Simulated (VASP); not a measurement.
Here is the system:

```
CELL_PARAMETERS angstrom
      5.21918     0.00000     0.00000
      0.00000     3.37145     0.00000
      0.00000     0.00000     5.65388
ATOMIC_POSITIONS crystal
  Si 0.82109 0.75000 0.58232
  Si 0.17891 0.25000 0.41768
  Si 0.67891 0.25000 0.08232
  Si 0.32109 0.75000 0.91768
  Ni 0.50795 0.25000 0.68852
  Ni 0.49205 0.75000 0.31148
  Ni 0.99205 0.75000 0.18852
  Ni 0.00795 0.25000 0.81148
```

Calculation: PBE GGA, VASP's PBE PAW potentials (set 64) (plane waves; VASP). Run with 420 eV cut-off, 7×11×7 Γ-centred mesh, Gaussian smearing of 0.20 eV, potentials Si Ni.

**Question.** The ions, cell shape and volume are relaxed. Predict the relaxed structure.

**Answer.** 
```
CELL_PARAMETERS angstrom
      5.18590     0.00000     0.00000
      0.00000     3.34879     0.00000
      0.00000     0.00000     5.62689
ATOMIC_POSITIONS crystal
  Si 0.82067 0.75000 0.58271
  Si 0.17933 0.25000 0.41729
  Si 0.67933 0.25000 0.08271
  Si 0.32067 0.75000 0.91729
  Ni 0.50809 0.25000 0.68833
  Ni 0.49191 0.75000 0.31167
  Ni 0.99191 0.75000 0.18833
  Ni 0.00809 0.25000 0.81167
```
Space group Pnma (62), at a tolerance of 0.03 Å.

**Question.** How do energy and volume change from the first to the last step?

**Answer.** The energy (σ→0) changes by -2.2 meV/atom and the volume by -1.8 %, in 9 ionic steps.

The structure comes from a computed database's SiNi entry, with its cell scaled before the run. The changes in energy and volume therefore depend on that chosen start. Symmetry was kept, so distortions that lower it aren't found. The run is one of a series of settings (EDIFF = 1E-09, EDIFFG = -0.005, ENCUT = 420, IBRION = 2, ISIF = 3, NSW = 50, KPOINTS 7×11×7 Γ-centred mesh against the base run), some of them coarse on purpose. The run is not spin-polarised, so no magnetic state was tried.
